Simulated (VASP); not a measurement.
Here is a VASP 6.6.1 calculation.

Contents of INCAR:

```
SYSTEM = AlPCl2
PREC = Accurate ; ENCUT = 520
EDIFF = 1E-6 ; ISMEAR = 0
SIGMA = 0.02 ; LREAL = .FALSE.
LASPH = .TRUE. ; NELM = 100
ALGO = Normal ; ISIF = 2
LWAVE = .FALSE. ; LCHARG = .FALSE.
LDIPOL = .TRUE. ; IDIPOL = 3
DIPOL = 0.5 0.5 0.472 ; GGA = PE
IVDW = 12 ; NBANDS = 19
```

The input KPOINTS:

```
regular mesh
0
G
  9 9 1
  0 0 0
```

POSCAR

```
AlPCl2
1.0
    3.9302115596      0.0000000000      0.0000000000
   -1.9651057798      3.4036630529      0.0000000000
    0.0000000000      0.0000000000     33.9600000000
Al P Cl
1 1 2
Direct
    0.3333333333      0.6666666667      0.4832770453
    0.6666666667      0.3333333333      0.4606975772
    0.3333333333      0.6666666667      0.5450379717
    0.6666666667      0.3333333333      0.3996799852
```

Potentials or basis: VASP PAW PBE potentials, release 64 (Al, P, Cl).

Command:

```console
$ cat potpaw_PBE.64/Al/POTCAR potpaw_PBE.64/P/POTCAR potpaw_PBE.64/Cl/POTCAR > POTCAR
$ mpirun -np 1 vasp_std > vasp.out
```

Q: Predict the largest force.

A: 0.108 eV/Å.

Q: Predict the dispersion energy per atom.

A: -0.168 eV.

Q: What does it give for the band gap on the k mesh?

A: 1.90 eV, direct.

Forces in eV/Å, atoms in the order of the input:
```
Al   0.000  0.000  0.030
P    0.000  0.000 -0.108
Cl   0.000  0.000 -0.029
Cl   0.000  0.000  0.106
```

Expect the measured gap to be larger: semilocal functionals such as PBE lack the derivative discontinuity.

Timing: the PBE+D3(BJ) single point behind this (4 atoms in its input) needed 1.8 min of wall time on one MPI rank of Intel Xeon 6975P-C (Granite Rapids). The host was shared with other jobs, which can slow a run.
